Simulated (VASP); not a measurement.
OSZICAR of a VASP run on Al$_{36}$N$_{35}$Si:

### OSZICAR
```
       N       E                     dE             d eps       ncg     rms          rms(c)
DAV:   1    -0.613491314268E+03   -0.61349E+03   -0.17966E+01   884   0.859E+00    0.508E+01
DAV:   2    -0.613610654221E+03   -0.11934E+00   -0.34126E-01   830   0.138E+00    0.345E+01
DAV:   3    -0.613591768955E+03    0.18885E-01   -0.10043E-02   824   0.263E-01    0.211E+01
DAV:   4    -0.613584144794E+03    0.76242E-02   -0.40699E-03   816   0.138E-01    0.126E+01
DAV:   5    -0.613581770230E+03    0.23746E-02   -0.91392E-04   822   0.685E-02    0.735E+00
DAV:   6    -0.613580951237E+03    0.81899E-03   -0.24156E-04   806   0.412E-02    0.426E+00
DAV:   7    -0.613580682978E+03    0.26826E-03   -0.83415E-05   798   0.245E-02    0.246E+00
DAV:   8    -0.613580598658E+03    0.84320E-04   -0.23770E-05   539   0.144E-02    0.144E+00
DAV:   9    -0.613580573940E+03    0.24718E-04   -0.15493E-05   427   0.117E-02    0.824E-01
DAV:  10    -0.613580568837E+03    0.51032E-05   -0.60357E-06   414   0.669E-03
   1 F= -.61358057E+03 E0= -.61358057E+03  d E =-.304470E-14  mag=     1.0000
```

Problem. Which electronic solver shows in the log?

Solution. It is blocked Davidson (ALGO = Normal, or the opening steps of other solvers). The INCAR had ALGO = Normal.

Problem. How was spin treated?

Solution. Collinear spin (ISPIN = 2): the summary line carries one mag value, 1.00 μB in the cell.

Problem. Can the final energy be trusted as converged?

Solution. The calculation finished and met its thresholds. It stopped with EDIFF = 1E-5, NELM = 50 (HSE06 screened hybrid, plane waves, VASP's PBE PAW potentials (set 64)). It is a single-point run: the atoms were held fixed, not relaxed with HSE06. The supercell is sampled at Γ alone, which is coarse: total energies, pressure and levels can be off, energies of defects by several tenths of an eV.

The cell is a supercell with a defect, built from AlN (wurtzite): Si_N. The cell's shape comes from a PBE relaxation. The total moment is imposed (NUPDOWN), so this need not be the lowest spin state.
